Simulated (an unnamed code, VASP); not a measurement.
# Cross-check of Ti2NO2 between VASP and the unnamed code, part 2 of 3

Wanted: the spread between two codes on one cell, functional and k mesh. The cell is taken from a series of runs on this material, whose earlier steps may have relaxed, scaled, displaced or heated it; both programs get it as it stands.

VASP 6.6.1 and the unnamed code.

So far: Set-up; VASP: zone-centre phonons, PBEsol.

### Step 2. VASP: zone-centre phonons, PBEsol (continued)

Level of this step: PBEsol, no spin polarisation; plane waves and PAW (N, Ti_sv, O) (VASP).

OUTCAR, selected parts (step 2):

```text
ion  position               nearest neighbor table
   1  0.000  0.000  0.307-   3 2.06   2 2.06   3 2.16   2 2.16   3 2.16   2 2.16
   2  0.363  0.681  0.345-   4 1.91   4 1.91   4 2.04   1 2.06   1 2.16   1 2.16
   3  0.637  0.319  0.268-   5 1.91   5 1.91   5 2.04   1 2.06   1 2.16   1 2.16
   4  0.654  0.327  0.374-   2 1.91   2 1.91   2 2.04
   5  0.346  0.673  0.240-   3 1.91   3 1.91   3 2.04

  LATTYP: Found a base centered orthorhombic cell.
 ALAT       =     2.9844351759
 B/A-ratio  =     1.7198205520
 C/A-ratio  =    10.9233399548

 Subroutine GETGRP returns: Found  4 space group operations
 (whereof  2 operations were pure point group operations)

The static configuration has the point symmetry C_1h.
 The point group associated with its full space group is C_2h.

 Found     57 irreducible k-points:

   k-points           NKPTS =     57   k-points in BZ     NKDIM =     57   number of bands    NBANDS=     26

   dimension x,y,z NGX =    24 NGY =   24 NGZ =  270
   dimension x,y,z NGXF=    48 NGYF=   48 NGZF=  540

   ENCUT  =  600.0 eV  44.10 Ry    6.64 a.u.   5.93  5.96 65.11*2*pi/ulx,y,z

   NELECT =      41.0000    total number of electrons

 k-points in reciprocal lattice and weights: Automatic mesh
   0.00000000  0.00000000  0.00000000       0.005
   0.07142857  0.00000000  0.00000000       0.010
   0.14285714  0.00000000  0.00000000       0.010
   0.21428571  0.00000000  0.00000000       0.010
   0.28571429  0.00000000  0.00000000       0.010
   0.35714286  0.00000000  0.00000000       0.010
   0.42857143  0.00000000  0.00000000       0.010
   0.50000000  0.00000000  0.00000000       0.005
   0.00000000  0.07142857  0.00000000       0.020
[...]
0.14285714  0.50000000  0.00000000       0.020
   0.21428571  0.50000000  0.00000000       0.020

 average (electrostatic) potential at core
       1 -72.2203       2 -84.7272       3 -84.7272       4 -78.9635       5 -78.9635

 POSITION                                       TOTAL-FORCE (eV/Angst)
 -----------------------------------------------------------------------------------
      0.00000      0.00000     10.00000         0.000000      0.000000     -0.000000
      0.05997      1.75769     11.25538        -0.010631     -0.006138     -0.015656
      1.41644      0.81778      8.74462         0.010631      0.006138      0.015656
      1.45367      0.83928     12.18651         0.008694      0.005020      0.047634
      0.02274      1.73620      7.81349        -0.008694     -0.005020     -0.047634
 -----------------------------------------------------------------------------------
    total drift:                                0.000002      0.000001     -0.000081

 Eigenvectors and eigenvalues of the dynamical matrix
 ----------------------------------------------------

   1 f  =   19.851053 THz   124.727846 2PiTHz  662.159863 cm-1    82.097323 meV
             X         Y         Z           dx          dy          dz
      0.000000  0.000000 10.000000    -0.225521   -0.130205    0.814336
      0.059969  1.757688 11.255380     0.065648    0.037902   -0.317065
      1.416443  0.817784  8.744620     0.065648    0.037902   -0.317065
      1.453669  0.839276 12.186514    -0.008218   -0.004744    0.167795
      0.022743  1.736195  7.813486    -0.008218   -0.004744    0.167795

   2 f  =   18.295545 THz   114.954302 2PiTHz  610.273706 cm-1    75.664262 meV
             X         Y         Z           dx          dy          dz
      0.000000  0.000000 10.000000     0.139207    0.080371    0.447666
      0.059969  1.757688 11.255380     0.014531    0.008389    0.211514
      1.416443  0.817784  8.744620     0.014531    0.008389    0.211514
      1.453669  0.839276 12.186514    -0.090114   -0.052027   -0.575354
      0.022743  1.736195  7.813486    -0.090114   -0.052027   -0.575354

   3 f  =   17.764007 THz   111.614548 2PiTHz  592.543491 cm-1    73.465997 meV
             X         Y         Z           dx          dy          dz
      0.000000  0.000000 10.000000    -0.000000   -0.000000   -0.000000
      0.059969  1.757688 11.255380    -0.030266   -0.017474    0.408045
      1.416443  0.817784  8.744620     0.030266    0.017474   -0.408045
      1.453669  0.839276 12.186514     0.013273    0.007663   -0.576232
      0.022743  1.736195  7.813486    -0.013273   -0.007663    0.576232

   4 f  =   16.039606 THz   100.779820 2PiTHz  535.023682 cm-1    66.334452 meV
             X         Y         Z           dx          dy          dz
      0.000000  0.000000 10.000000     0.774118    0.446937    0.143071
      0.059969  1.757688 11.255380    -0.127377   -0.073541   -0.129980
      1.416443  0.817784  8.744620    -0.127377   -0.073541   -0.129980
      1.453669  0.839276 12.186514    -0.141658   -0.081786    0.158035
      0.022743  1.736195  7.813486    -0.141658   -0.081786    0.158035

   5 f  =   14.657850 THz    92.097985 2PiTHz  488.933234 cm-1    60.619968 meV
             X         Y         Z           dx          dy          dz
      0.000000  0.000000 10.000000     0.338487   -0.586276    0.000000
      0.059969  1.757688 11.255380     0.055432   -0.096011   -0.000000
      1.416443  0.817784  8.744620     0.055432   -0.096011   -0.000000
      1.453669  0.839276 12.186514    -0.254245    0.440366    0.000000
      0.022743  1.736195  7.813486    -0.254245    0.440366    0.000000

   6 f  =   11.440889 THz    71.885224 2PiTHz  381.626972 cm-1    47.315693 meV
             X         Y         Z           dx          dy          dz
      0.000000  0.000000 10.000000     0.332694   -0.576243   -0.000000
      0.059969  1.757688 11.255380    -0.193742    0.335572    0.000000
      1.416443  0.817784  8.744620    -0.193742    0.335572    0.000000
      1.453669  0.839276 12.186514     0.179224   -0.310425    0.000000
      0.022743  1.736195  7.813486     0.179224   -0.310425    0.000000

   7 f  =   11.206878 THz    70.414889 2PiTHz  373.821202 cm-1    46.347901 meV
             X         Y         Z           dx          dy          dz
      0.000000  0.000000 10.000000    -0.080308   -0.046366   -0.131556
      0.059969  1.757688 11.255380     0.317952    0.183570    0.003585
      1.416443  0.817784  8.744620     0.317952    0.183570    0.003585
      1.453669  0.839276 12.186514    -0.511793   -0.295484    0.054769
      0.022743  1.736195  7.813486    -0.511793   -0.295484    0.054769

   8 f  =   10.962714 THz    68.880764 2PiTHz  365.676783 cm-1    45.338122 meV
             X         Y         Z           dx          dy          dz
      0.000000  0.000000 10.000000     0.000000   -0.000000   -0.000000
      0.059969  1.757688 11.255380     0.077500   -0.134233    0.000000
      1.416443  0.817784  8.744620    -0.077500    0.134233   -0.000000
      1.453669  0.839276 12.186514    -0.344955    0.597479    0.000000
      0.022743  1.736195  7.813486     0.344955   -0.597479   -0.000000

   9 f  =    9.160809 THz    57.559060 2PiTHz  305.571693 cm-1    37.886044 meV
             X         Y         Z           dx          dy          dz
      0.000000  0.000000 10.000000     0.000000   -0.000000   -0.000000
      0.059969  1.757688 11.255380     0.146649    0.084668   -0.290731
      1.416443  0.817784  8.744620    -0.146649   -0.084668    0.290731
      1.453669  0.839276 12.186514    -0.499907   -0.288622   -0.231498
      0.022743  1.736195  7.813486     0.499907    0.288622    0.231498

  10 f  =    8.613929 THz    54.122914 2PiTHz  287.329754 cm-1    35.624333 meV
             X         Y         Z           dx          dy          dz
      0.000000  0.000000 10.000000     0.000000   -0.000000    0.000000
      0.059969  1.757688 11.255380     0.024942    0.014400    0.493763
      1.416443  0.817784  8.744620    -0.024942   -0.014400   -0.493763
      1.453669  0.839276 12.186514    -0.325410   -0.187875    0.337906
      0.022743  1.736195  7.813486     0.325410    0.187875   -0.337906

  11 f  =    4.756256 THz    29.884439 2PiTHz  158.651631 cm-1    19.670286 meV
             X         Y         Z           dx          dy          dz
      0.000000  0.000000 10.000000     0.000000   -0.000000    0.000000
      0.059969  1.757688 11.255380    -0.593259   -0.342518   -0.071925
      1.416443  0.817784  8.744620     0.593259    0.342518    0.071925
      1.453669  0.839276 12.186514    -0.137931   -0.079634   -0.013621
      0.022743  1.736195  7.813486     0.137931    0.079634    0.013621

  12 f  =    2.601474 THz    16.345544 2PiTHz   86.775836 cm-1    10.758828 meV
             X         Y         Z           dx          dy          dz
      0.000000  0.000000 10.000000     0.000000   -0.000000   -0.000000
      0.059969  1.757688 11.255380    -0.344955    0.597479   -0.000000
      1.416443  0.817784  8.744620     0.344955   -0.597479    0.000000
      1.453669  0.839276 12.186514    -0.077500    0.134233   -0.000000
      0.022743  1.736195  7.813486     0.077500   -0.134233    0.000000

  13 f/i=    0.001645 THz     0.010338 2PiTHz    0.054884 cm-1     0.006805 meV
             X         Y         Z           dx          dy          dz
      0.000000  0.000000 10.000000    -0.167183   -0.096523   -0.247883
      0.059969  1.757688 11.255380    -0.309278   -0.178562   -0.458511
      1.416443  0.817784  8.744620    -0.309278   -0.178562   -0.458511
      1.453669  0.839276 12.186514    -0.178809   -0.103235   -0.265035
      0.022743  1.736195  7.813486    -0.178809   -0.103235   -0.265035

  14 f/i=    0.004960 THz     0.031167 2PiTHz    0.165463 cm-1     0.020515 meV
             X         Y         Z           dx          dy          dz
      0.000000  0.000000 10.000000     0.157294   -0.272441   -0.000000
      0.059969  1.757688 11.255380     0.290502   -0.503164   -0.000000
      1.416443  0.817784  8.744620     0.290502   -0.503164   -0.000000
      1.453669  0.839276 12.186514     0.168042   -0.291057   -0.000000
      0.022743  1.736195  7.813486     0.168042   -0.291057   -0.000000

  15 f/i=    0.008124 THz     0.051047 2PiTHz    0.271002 cm-1     0.033600 meV
             X         Y         Z           dx          dy          dz
      0.000000  0.000000 10.000000     0.214716    0.123966   -0.192949
      0.059969  1.757688 11.255380     0.396873    0.229135   -0.357200
      1.416443  0.817784  8.744620     0.396873    0.229135   -0.357200
      1.453669  0.839276 12.186514     0.229869    0.132715   -0.206385
      0.022743  1.736195  7.813486     0.229869    0.132715   -0.206385

 ELASTIC MODULI CONTR FROM IONIC RELAXATION (kBar)
 Direction    XX          YY          ZZ          XY          YZ          ZX
 --------------------------------------------------------------------------------
 XX        -383.5460    -17.1578   -276.2760    142.1043     59.5172      7.3995
 YY         -17.1578   -517.5378   -276.7795    -26.0639    -64.0893    -22.1154
 ZZ        -276.2760   -276.7795   -666.9335      0.4361      4.0723      7.1574
 XY         142.1043    -26.0639      0.4361    -95.8135    -14.4806     64.9171
 YZ          59.5172    -64.0893      4.0723    -14.4806   -273.0774      0.0632
 ZX           7.3995    -22.1154      7.1574     64.9171      0.0632   -343.5148
 --------------------------------------------------------------------------------
```

(Continued in part 3 of 3.)

[Lines on the potential files, build, host, timing and source positions are cut from VASP's logs without a mark.]

[Logs are printed without paths, hosts, clocks, repeated set-up lines and the standing remarks that a program may print on its own settings, such as how far it seeks lower states.]

[Hosts, paths, dates, database ids (printed as entryN), source tags and the programs' standing remarks are cut or masked in the printed files.]

[VASP runs that did not converge can be left out without a line of their own.]
